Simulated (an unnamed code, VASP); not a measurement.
# Cross-check of V2H2NO2 (V2N(OH)2 MXene monolayer) between VASP and the unnamed code, part 2 of 2

Wanted: the spread between two codes on one cell, functional and k mesh. Of the first pair: The structure shown is the start of the unnamed-code relaxation below; VASP solves that cell, so the two are compared at the walk's first step.

VASP 6.6.1 and the unnamed code.

So far: The starting structure; the unnamed code: relaxation, PBE with D3(BJ).

## 3. VASP: single point, PBE with D3(BJ), start cell, pair 1

Level of this step: PBE with D3(BJ), zero-moment start; plane waves and PAW (H, O, V_sv, N) (VASP).

The same cell, functional, mesh and smearing now go to VASP, with its own data sets.

Lines of VASP's logs that name or quote its potential files are left out.

Input file INCAR:

```
SYSTEM = V2H2NO2
PREC = Accurate
ENCUT = 520
EDIFF = 1E-06
NELM = 200
ISMEAR = -1
SIGMA = 0.05
LREAL = .FALSE.
ALGO = Normal
GGA = PE
IVDW = 12
NBANDS = 33
ISPIN = 2
MAGMOM = 0 0 0 0 0 0 -0
LASPH = .TRUE.
LMAXMIX = 4
LORBIT = 11
LWAVE = .FALSE.
LCHARG = .FALSE.
ISIF = 2
LDIPOL = .TRUE.
IDIPOL = 3
DIPOL = 0.5 0.5 0.5
LVHAR = .TRUE.
GGA_COMPAT = .FALSE.
NELMDL = -8
KPAR = 2
```

Input file POSCAR:

```
V2H2NO2
1.0
    2.9406520000      0.0000000000      0.0000000000
   -1.4703260000      2.5466790000      0.0000000000
    0.0000000000      0.0000000000     44.0317310000
H O V N
2 2 2 1
Direct
    0.3333333333      0.6666666667      0.4258292730
    0.6666666667      0.3333333333      0.5741707270
    0.3333333333      0.6666666667      0.4480859497
    0.6666666667      0.3333333333      0.5519140503
    0.6666666667      0.3333333333      0.4736484809
    0.3333333333      0.6666666667      0.5263515190
    0.0000000000      0.0000000000      0.5000000000
```

Input file KPOINTS:

```
Automatic mesh
0
Gamma
12 12 1
0 0 0
```

PAW data sets: H, O, V_sv and N (PBE family, release 64).

Started as:

```console
$ mpirun -np 2 vasp_std
```

Numbers of over 12 decimals in the logs are rounded to 6 here.

The log of the run:

```text
[banner, memory and clock lines left out]
running    2 mpi-ranks, on    1 nodes
 distrk:  each k-point on    1 cores,    2 groups
 distr:  one band on    1 cores,    1 groups

 POSCAR found type information on POSCAR H O V N
 POSCAR found :  4 types and       7 ions
 LDA part: xc-table for (Slater+PW92), standard interpolation
 POSCAR, INCAR and KPOINTS ok, starting setup
 FFT: planning ... GRIDC
 FFT: planning ... GRID_SOFT
 FFT: planning ... GRID
 WAVECAR not read
 entering main loop
       N       E                     dE             d eps       ncg     rms          rms(c)
DAV:   1     0.446400484153E+03    0.44640E+03   -0.23796E+04  3268   0.107E+03
DAV:   2    -0.103557196924E+02   -0.45676E+03   -0.44138E+03  3125   0.329E+02
DAV:   3    -0.601283932331E+02   -0.49773E+02   -0.48854E+02  3097   0.106E+02
DAV:   4    -0.614722361427E+02   -0.13438E+01   -0.13342E+01  3053   0.190E+01
DAV:   5    -0.614955066019E+02   -0.23270E-01   -0.23204E-01  3072   0.225E+00
DAV:   6    -0.614959861722E+02   -0.47957E-03   -0.47888E-03  3119   0.321E-01
DAV:   7    -0.614959978018E+02   -0.11630E-04   -0.11629E-04  3111   0.416E-02
DAV:   8    -0.614959979777E+02   -0.17594E-06   -0.17588E-06  2576   0.628E-03    0.384E+01
DAV:   9    -0.522320339587E+02    0.92640E+01   -0.57808E+01  3187   0.568E+01    0.108E+01
DAV:  10    -0.512140172669E+02    0.10180E+01   -0.11505E+01  2893   0.337E+01    0.149E+01
DAV:  11    -0.507465089507E+02    0.46751E+00   -0.17890E+00  3067   0.101E+01    0.415E+00
DAV:  12    -0.506920433984E+02    0.54466E-01   -0.45157E-01  3199   0.400E+00    0.118E+00
DAV:  13    -0.506526263890E+02    0.39417E-01   -0.25918E-01  3041   0.287E+00    0.888E-01
DAV:  14    -0.506455854478E+02    0.70409E-02   -0.54482E-02  3036   0.120E+00    0.393E-01
DAV:  15    -0.506451089846E+02    0.47646E-03   -0.20148E-02  2952   0.622E-01    0.234E-01
DAV:  16    -0.506433749533E+02    0.17340E-02   -0.42861E-03  3023   0.334E-01    0.620E-02
DAV:  17    -0.506435805565E+02   -0.20560E-03   -0.37970E-04  2831   0.130E-01    0.452E-02
DAV:  18    -0.506436560007E+02   -0.75444E-04   -0.10748E-04  3317   0.575E-02    0.293E-02
DAV:  19    -0.506437983693E+02   -0.14237E-03   -0.10115E-04  2459   0.346E-02    0.220E-02
DAV:  20    -0.506438824214E+02   -0.84052E-04   -0.42246E-05  2805   0.158E-02    0.134E-02
DAV:  21    -0.506438913629E+02   -0.89415E-05   -0.24752E-06  2264   0.527E-03    0.123E-02
DAV:  22    -0.506438916562E+02   -0.29324E-06   -0.22963E-06  2269   0.643E-03
   1 F= -.51958898E+02 E0= -.51932966E+02  d E =-.518641E-01  mag=     0.0007
```

Parts of OUTCAR (step 3):

```text
ion  position               nearest neighbor table
   1  0.333  0.667  0.426-   3 0.98
   2  0.667  0.333  0.574-   4 0.98
   3  0.333  0.667  0.448-   1 0.98   5 2.04   5 2.04   5 2.04
   4  0.667  0.333  0.552-   2 0.98   6 2.04   6 2.04   6 2.04
   5  0.667  0.333  0.474-   3 2.04   3 2.04   3 2.04   7 2.06   7 2.06   7 2.06   6 2.88   6 2.88
                             6 2.88
   6  0.333  0.667  0.526-   4 2.04   4 2.04   4 2.04   7 2.06   7 2.06   7 2.06   5 2.88   5 2.88
                             5 2.88
   7  0.000  0.000  0.500-   6 2.06   5 2.06   6 2.06   6 2.06   5 2.06   5 2.06

  LATTYP: Found a hexagonal cell.
 ALAT       =     2.9406520000
 C/A-ratio  =    14.9734586071

 Subroutine GETGRP returns: Found 12 space group operations
 (whereof 12 operations were pure point group operations)

The static configuration has the point symmetry D_3d.

 Found     19 irreducible k-points:

   k-points           NKPTS =     19   k-points in BZ     NKDIM =     19   number of bands    NBANDS=     33

   dimension x,y,z NGX =    24 NGY =   24 NGZ =  336
   dimension x,y,z NGXF=    48 NGYF=   48 NGZF=  672

   ENCUT  =  520.0 eV  38.22 Ry    6.18 a.u.   5.47  5.47 81.87*2*pi/ulx,y,z

   NELECT =      45.0000    total number of electrons

 k-points in reciprocal lattice and weights: Automatic mesh
   0.00000000  0.00000000  0.00000000       0.007
   0.08333333  0.00000000  0.00000000       0.042
   0.16666667  0.00000000  0.00000000       0.042
   0.25000000  0.00000000  0.00000000       0.042
   0.33333333  0.00000000  0.00000000       0.042
   0.41666667  0.00000000  0.00000000       0.042
   0.50000000  0.00000000  0.00000000       0.021
   0.08333333  0.08333333  0.00000000       0.042
   0.16666667  0.08333333  0.00000000       0.083
[...]
0.33333333  0.25000000  0.00000000       0.083
   0.33333333  0.33333333  0.00000000       0.014

 dipolmoment           0.000000      0.000000      0.000000 electrons x Angstroem

 average (electrostatic) potential at core
       1 -43.0732       2 -43.0732       3 -79.3725       4 -79.3725       5 -82.3760
       6 -82.3760       7 -70.9817

 E-fermi :  -0.6800

 spin component 1
 k-point     1 :       0.0000    0.0000    0.0000
  band No.  band energies     occupation
    ...
     21      -1.9698      1.00000
     22      -1.8161      1.00000
     23      -1.8161      1.00000
     24      -0.8441      0.96378
     25      -0.8054      0.92472
     26      -0.6131      0.20787
     27      -0.6131      0.20787
     28      -0.2631      0.00024
     29       0.1476      0.00000
     30       0.1476      0.00000
    ...

 k-point     2 :       0.0833    0.0000    0.0000
  band No.  band energies     occupation
    ...
     21      -1.9971      1.00000
     22      -1.7673      1.00000
     23      -1.6656      1.00000
     24      -0.8116      0.93289
     25      -0.6808      0.50414
     26      -0.6146      0.21264
     27      -0.5434      0.06104
     28      -0.1707      0.00004
     29       0.1838      0.00000
     30       0.3177      0.00000
    ...

 k-point     3 :       0.1667    0.0000    0.0000
  band No.  band energies     occupation
    ...
     20      -5.1151      1.00000
     21      -2.3351      1.00000
     22      -1.4557      1.00000
     23      -1.3421      1.00000
     24      -0.7105      0.64774
     25      -0.6296      0.26745
     26      -0.3315      0.00094
     27      -0.1866      0.00005
     28       0.0453      0.00000
     29       0.2715      0.00000
    ...

 k-point     4 :       0.2500    0.0000    0.0000
  band No.  band energies     occupation
    ...
     19      -6.0241      1.00000
     20      -5.4018      1.00000
     21      -2.7720      1.00000
     22      -1.0453      0.99933
     23      -0.9798      0.99752
     24      -0.6609      0.40537
     25      -0.3033      0.00053
     26      -0.0676      0.00000
     27       0.3495      0.00000
     28       0.4007      0.00000
    ...

 k-point     5 :       0.3333    0.0000    0.0000
  band No.  band energies     occupation
    ...
     18      -6.9626      1.00000
     19      -6.1179      1.00000
     20      -5.5440      1.00000
     21      -3.1575      1.00000
     22      -0.8356      0.95735
     23      -0.6103      0.19875
     24      -0.3945      0.00330
     25       0.0515      0.00000
     26       0.0894      0.00000
     27       0.5816      0.00000
    ...

 k-point     6 :       0.4167    0.0000    0.0000
  band No.  band energies     occupation
    ...
     18      -7.0008      1.00000
     19      -6.1792      1.00000
     20      -5.5715      1.00000
     21      -3.4201      1.00000
     22      -0.8527      0.96932
     23      -0.3016      0.00052
     24       0.0427      0.00000
     25       0.1467      0.00000
     26       0.2373      0.00000
     27       0.7248      0.00000
    ...

 Edisp (eV)   -1.31501

  Total      -0.50325    -0.50325     1.22459     0.00000     0.00000    -0.00000
  in kB      -2.44517    -2.44517     5.95003     0.00000     0.00000    -0.00000
  external pressure =        0.35 kB  Pullay stress =        0.00 kB

  energy-cutoff  :      520.00
  volume of cell :      329.75
      direct lattice vectors                 reciprocal lattice vectors
     2.940652000  0.000000000  0.000000000     0.340060640  0.196334128  0.000000000
    -1.470326000  2.546679000  0.000000000     0.000000000  0.392668255  0.000000000
     0.000000000  0.000000000 44.031731000     0.000000000  0.000000000  0.022710895

 POSITION                                       TOTAL-FORCE (eV/Angst)
 -----------------------------------------------------------------------------------
     -0.00000      1.69779     18.75000         0.000000     -0.000000     -0.303911
      1.47033      0.84889     25.28173         0.000000      0.000000      0.303911
     -0.00000      1.69779     19.73000        -0.000000     -0.000000     -1.185376
      1.47033      0.84889     24.30173        -0.000000      0.000000      1.185376
      1.47033      0.84889     20.85556        -0.000000      0.000000      2.638654
     -0.00000      1.69779     23.17617         0.000000     -0.000000     -2.638654
      0.00000      0.00000     22.01587         0.000000      0.000000     -0.000000
 -----------------------------------------------------------------------------------
    total drift:                                0.000000      0.000000      0.000013

  FREE ENERGIE OF THE ION-ELECTRON SYSTEM (eV)
  ---------------------------------------------------
  free  energy   TOTEN  =       -51.9588982061 eV

  energy  without entropy=      -51.9070341263  energy(sigma->0) =      -51.93296617

 vacuum level on the upper side and lower side of the slab         1.986         1.986

 total charge
# of ion       s       p       d       tot
------------------------------------------
    1        0.607   0.118   0.000   0.725
    2        0.607   0.118   0.000   0.725
    3        1.555   3.603   0.000   5.158
    4        1.555   3.603   0.000   5.158
    5        2.220   6.243   3.147  11.611
    6        2.220   6.243   3.147  11.611
    7        1.243   2.510   0.000   3.753
--------------------------------------------------
tot         10.008  22.439   6.294  38.741

 magnetization (x)
# of ion       s       p       d       tot
------------------------------------------
    1       -0.000  -0.000   0.000  -0.000
    2       -0.000  -0.000   0.000  -0.000
    3       -0.000  -0.000   0.000  -0.000
    4       -0.000  -0.000   0.000  -0.000
    5        0.000   0.000   0.004   0.004
    6        0.000   0.000   0.004   0.004
    7        0.000   0.000   0.000   0.000
--------------------------------------------------
tot         -0.000   0.000   0.008   0.008

[... 6 further parts left out ...]
```

This run allows spin, but its moments start at zero, where symmetry between the spins tends to hold them, although V can carry a moment. Its electron count is odd, so without a moment it is a metal by construction.

## 4. Comparison

Known differences besides the potentials themselves: the unnamed code cuts the interaction across the vacuum, VASP repeats the sheet with a dipole correction (LDIPOL); the cutoff is 420 eV in the unnamed code and 520 eV in VASP. Total energies have different zeros and are not compared.

Forces (eV/Å; atoms numbered as in POSCAR):

```csv
atom,"unnamed code x, y, z","VASP x, y, z"
H1,"0.000, 0.000, -0.169","0.000, 0.000, -0.304"
H2,"0.000, 0.000, 0.169","0.000, 0.000, 0.304"
O3,"0.000, 0.000, -1.176","0.000, 0.000, -1.185"
O4,"0.000, 0.000, 1.176","0.000, 0.000, 1.185"
V5,"0.000, 0.000, 2.358","0.000, 0.000, 2.639"
V6,"0.000, 0.000, -2.358","0.000, 0.000, -2.639"
N7,"0.000, 0.000, 0.000","0.000, 0.000, 0.000"
```

The forces differ by 96 meV/Å r.m.s., which is 10.7 % of the r.m.s. force of 0.898 eV/Å (both taken over all components). Moments aren't recorded for both runs of this pair, so they may hold unlike magnetic states. Where the cell holds vacuum, a pressure given here is an average over it and none of the material.

## 5. The unnamed code: relaxation, PBE with D3(BJ)

This run makes the geometry at which the two programs are then compared.

The structure compared here is the end of the unnamed-code relaxation.

This is the run of step 2 again, met here at its other cell.

## 6. VASP: single point, PBE with D3(BJ), relaxed cell, pair 2

The same cell, functional, mesh and smearing now go to VASP, with its own data sets.

INCAR is that of step 3.

Input file POSCAR:

```
V2H2NO2
1.0
    3.0193867968      0.0000000000      0.0000000000
   -1.5096933984      2.6148656699      0.0000000000
    0.0000000000      0.0000000000     44.0317308659
H O V N
2 2 2 1
Direct
    0.3333333333      0.6666666667      0.4280755432
    0.6666666667      0.3333333333      0.5719244568
    0.3333333333      0.6666666667      0.4501569312
    0.6666666667      0.3333333333      0.5498430688
    0.6666666667      0.3333333333      0.4782067762
    0.3333333333      0.6666666667      0.5217932238
    0.0000000000      0.0000000000      0.5000000000
```

KPOINTS is that of step 3.

Started as:

```console
$ mpirun -np 2 vasp_std
```

The log of the run:

```text
[... set-up lines as in an earlier step ...]
 entering main loop
       N       E                     dE             d eps       ncg     rms          rms(c)
DAV:   1     0.446104411551E+03    0.44610E+03   -0.23599E+04  3252   0.106E+03
DAV:   2    -0.890327936126E+01   -0.45501E+03   -0.43807E+03  3084   0.327E+02
DAV:   3    -0.608855239427E+02   -0.51982E+02   -0.51112E+02  3127   0.107E+02
DAV:   4    -0.623129620119E+02   -0.14274E+01   -0.14210E+01  3007   0.193E+01
[...]
DAV:  28    -0.513089300061E+02   -0.12003E-05   -0.24081E-06  1996   0.298E-03    0.259E-04
DAV:  29    -0.513089313276E+02   -0.13215E-05   -0.92962E-07  1916   0.194E-03    0.436E-04
DAV:  30    -0.513089315559E+02   -0.22829E-06   -0.19503E-07  1906   0.945E-04
   1 F= -.52597725E+02 E0= -.52582741E+02  d E =-.299691E-01  mag=     0.0000
```

From OUTCAR (step 6):

```text
 Edisp (eV)   -1.28879

  Total       0.15145     0.15145     0.33040     0.00000     0.00000     0.00000
  in kB       0.69797     0.69797     1.52273     0.00000     0.00000     0.00000
  external pressure =        0.97 kB  Pullay stress =        0.00 kB

 POSITION                                       TOTAL-FORCE (eV/Angst)
 -----------------------------------------------------------------------------------
     -0.00000      1.74324     18.84891        -0.000000     -0.000000     -0.101423
      1.50969      0.87162     25.18282         0.000000     -0.000000      0.101423
     -0.00000      1.74324     19.82119         0.000000      0.000000      0.085498
      1.50969      0.87162     24.21054         0.000000     -0.000000     -0.085498
      1.50969      0.87162     21.05627         0.000000      0.000000     -0.084733
     -0.00000      1.74324     22.97546        -0.000000     -0.000000      0.084733
      0.00000      0.00000     22.01587        -0.000000      0.000000      0.000000
 -----------------------------------------------------------------------------------
    total drift:                                0.000000      0.000000     -0.000000

  FREE ENERGIE OF THE ION-ELECTRON SYSTEM (eV)
  ---------------------------------------------------
  free  energy   TOTEN  =       -52.5977253283 eV

  energy  without entropy=      -52.5677562408  energy(sigma->0) =      -52.58274078

 magnetization (x)
# of ion       s       p       d       tot
------------------------------------------
    1        0.000   0.000   0.000   0.000
    2        0.000   0.000   0.000   0.000
    3        0.000   0.000   0.000   0.000
    4        0.000   0.000   0.000   0.000
    5        0.000   0.000   0.000   0.000
    6        0.000   0.000   0.000   0.000
    7        0.000   0.000   0.000   0.000
--------------------------------------------------
tot          0.000   0.000   0.000   0.000

[... 1 part as in an earlier step ...]

[... 2 further parts left out ...]
[key lines of the parts left out:]
E-fermi :  -0.4025
```

## 7. Differences

Forces (eV/Å; atoms numbered as in POSCAR):

```csv
atom,"unnamed code x, y, z","VASP x, y, z"
H1,"0.000, 0.000, 0.000","0.000, 0.000, -0.101"
H2,"0.000, 0.000, 0.000","0.000, 0.000, 0.101"
O3,"0.000, 0.000, 0.001","0.000, 0.000, 0.085"
O4,"0.000, 0.000, -0.001","0.000, 0.000, -0.085"
V5,"0.000, 0.000, 0.000","0.000, 0.000, -0.085"
V6,"0.000, 0.000, 0.000","0.000, 0.000, 0.085"
N7,"0.000, 0.000, 0.000","0.000, 0.000, 0.000"
```

The forces differ by 48 meV/Å r.m.s., where the r.m.s. force is 0.000 eV/Å in the unnamed code and 0.049 eV/Å in VASP: the atoms lie near their places of rest in the unnamed code, so a percentage would say little (all taken over all components). Where the cell holds vacuum, a pressure given here is an average over it and none of the material.

## 8. Results

| Property | Result |
| --- | --- |
| r.m.s. force difference (single point, PBE with D3(BJ), start cell, pair 1) | 11 % of the r.m.s. force |
| r.m.s. force difference (single point, PBE with D3(BJ), relaxed cell, pair 2) | 48 meV/Å |

In words: The r.m.s. force difference is 48 meV/Å (single point, PBE with D3(BJ), relaxed cell, pair 2), beyond the 12 meV/Å picked in this series as the mark of a large difference. What causes the difference of the single point, PBE with D3(BJ), start cell, pair 1 pair stays open here. What causes the difference of the single point, PBE with D3(BJ), relaxed cell, pair 2 pair stays open here. How closely two codes agree says nothing of how well the functional describes the real material.

[Lines on the potential files, build, host, timing and source positions are cut from VASP's logs without a mark.]

[Logs are printed without paths, hosts, clocks, repeated set-up lines and the standing remarks that a program may print on its own settings, such as how far it seeks lower states.]

[Hosts, paths, dates, database ids (printed as entryN), source tags and the programs' standing remarks are cut or masked in the printed files.]

[VASP runs that did not converge can be left out without a line of their own.]
